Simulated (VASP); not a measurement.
VASP runs on MnSb (NiAs type) share one base input (PBE GGA, plane waves, VASP's PBE PAW potentials (set 64)) and change the settings named in each case.

KPOINTS:
```
K-points
0
Gamma
  8 8 5
0 0 0
```

INCAR:
```
LORBIT  =  10
LMAXMIX  =  4   # l cut-off of mixed one-centre charges
ISIF  =  2   # forces and stress, cell fixed
SYSTEM  =  MnSb
ALGO  =  Normal
PREC  =  Accurate
LASPH  =  .True.   # aspherical one-centre terms
ENCUT  =  400   # plane-wave cut-off (eV)
EDIFF  =  1E-6
ISMEAR  =  1   # Methfessel-Paxton
LREAL  =  .False.
SIGMA  =  0.1   # width (eV)
NELM  =  100
MAGMOM  =  2*3.6 2*0.0
LCHARG  =  .False.
GGA  =  PE   # PBE
ISPIN  =  2   # spin-polarised
LWAVE  =  .False.
```

### POSCAR
```
MnSb
4.130
  0.5000000000  -0.8660254237   0.0000000000
  0.5000000000   0.8660254237   0.0000000000
  0.0000000000   0.0000000000   1.4019370460
Mn Sb
2 2
Direct
  0.0000000000   0.0000000000   0.5000000000
  0.0000000000   0.0000000000   0.0000000000
  0.3333330000   0.6666670000   0.2500000000
  0.6666670000   0.3333330000   0.7500000000
```

POTCAR, in this order: Mn_pv Sb (PBE.64 set). Program: vasp_std.

```json
[
 {"change": "base run", "E(σ→0) (eV/atom)": "-6.5789", "pressure (GPa)": "-3.12", "moment (μB)": "6.70", "−TS (eV)": "-0.0002"},
 {"change": "LDAU = .TRUE., LDAUJ = 0 0, LDAUL = 2 -1, LDAUTYPE = 2, LDAUU = 1.0 0", "E(σ→0) (eV/atom)": "-6.2683", "pressure (GPa)": "-0.01", "moment (μB)": "7.17", "−TS (eV)": "0.0021"},
 {"change": "LDAU = .TRUE., LDAUJ = 0 0, LDAUL = 2 -1, LDAUTYPE = 2, LDAUU = 2.0 0", "E(σ→0) (eV/atom)": "-5.9927", "pressure (GPa)": "3.13", "moment (μB)": "7.55", "−TS (eV)": "-0.0004"},
 {"change": "LDAU = .TRUE., LDAUJ = 0 0, LDAUL = 2 -1, LDAUTYPE = 2, LDAUU = 3.0 0", "E(σ→0) (eV/atom)": "-5.7572", "pressure (GPa)": "5.83", "moment (μB)": "7.85", "−TS (eV)": "0.0003"},
 {"change": "LDAU = .TRUE., LDAUJ = 0 0, LDAUL = 2 -1, LDAUTYPE = 2, LDAUU = 4.0 0", "E(σ→0) (eV/atom)": "-5.5484", "pressure (GPa)": "7.93", "moment (μB)": "8.03", "−TS (eV)": "-0.0009"},
 {"change": "LDAU = .TRUE., LDAUJ = 0 0, LDAUL = 2 -1, LDAUTYPE = 2, LDAUU = 5.0 0", "E(σ→0) (eV/atom)": "-5.3623", "pressure (GPa)": "9.71", "moment (μB)": "8.15", "−TS (eV)": "0.0013"},
 {"change": "LDAU = .TRUE., LDAUJ = 0 0, LDAUL = 2 -1, LDAUTYPE = 2, LDAUU = 6.0 0", "E(σ→0) (eV/atom)": "-5.1929", "pressure (GPa)": "11.11", "moment (μB)": "8.18", "−TS (eV)": "0.0019"},
 {"change": "LDAU = .TRUE., LDAUJ = 0 0, LDAUL = 2 -1, LDAUTYPE = 2, LDAUU = 8.0 0", "E(σ→0) (eV/atom)": "-4.8961", "pressure (GPa)": "13.71", "moment (μB)": "8.32", "−TS (eV)": "-0.0016"},
 {"change": "LDAU = .TRUE., LDAUJ = 0 0, LDAUL = 2 -1, LDAUTYPE = 2, LDAUU = 5.0 0, LMAXMIX = 2", "E(σ→0) (eV/atom)": "-5.3623", "pressure (GPa)": "9.71", "moment (μB)": "8.15", "−TS (eV)": "0.0013"}
]
```
 Energies of different potentials or functionals have different zeros. The moments were started parallel, and other spin orders were not tried in this run. Unless said otherwise, spin-orbit coupling is left out, though it shifts the bands of the heavy elements here. The base run's pressure lies -0.44 GPa from that at 750 eV (Pulay error).

Left out are runs that ran out of time, are held back, or changed the cell or the kind of run, fixed moments of cells without a moment, rows past the twelfth, gaps on odd meshes, pressures of charged cells and columns that move by less than the noise.

The compound is MnSb in the NiAs type structure. The cell was not relaxed at this level.
